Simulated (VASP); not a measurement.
These are PBEsol GGA, VASP's PBE PAW potentials (set 64) (plane waves; VASP) values and carry that method's errors. For the alloy's cell: Settings: 520 eV cut-off, 8×8×3 Γ-centred mesh, tetrahedra with Blöchl corrections, potentials In_d N Al.

```csv
end member,E (eV/atom),V (Å³/atom),gap (eV)
AlN (wurtzite),-7.8281,10.46,4.11
InN (wurtzite),-5.7896,15.48,0.00
```

An ordered cell with a fraction 0.75 of the second end member relaxes to

```
CELL_PARAMETERS angstrom
      1.71347    -2.96782     0.00000
      1.71347     2.96782     0.00000
      0.00000     0.00000    11.18469
ATOMIC_POSITIONS crystal
  In 0.66667 0.33333 0.26320
  In 0.33333 0.66667 0.00125
  In 0.66667 0.33333 0.73993
  N  0.66667 0.33333 0.45860
  N  0.33333 0.66667 0.19357
  N  0.66667 0.33333 0.93222
  N  0.33333 0.66667 0.67124
  Al 0.33333 0.66667 0.50398
```

Unless said otherwise, spin-orbit coupling is left out, though it shifts the bands of the heavy elements here.

Q: Estimate the mixing energy, the deviation from a linear volume and the gap.

A: Its energy is -6.2123 eV/atom, so the mixing energy is 87 meV/atom. The volume of 14.22 Å³/atom lies -0.0 % from the linear mean. The cell is gapped, 0.23 eV.
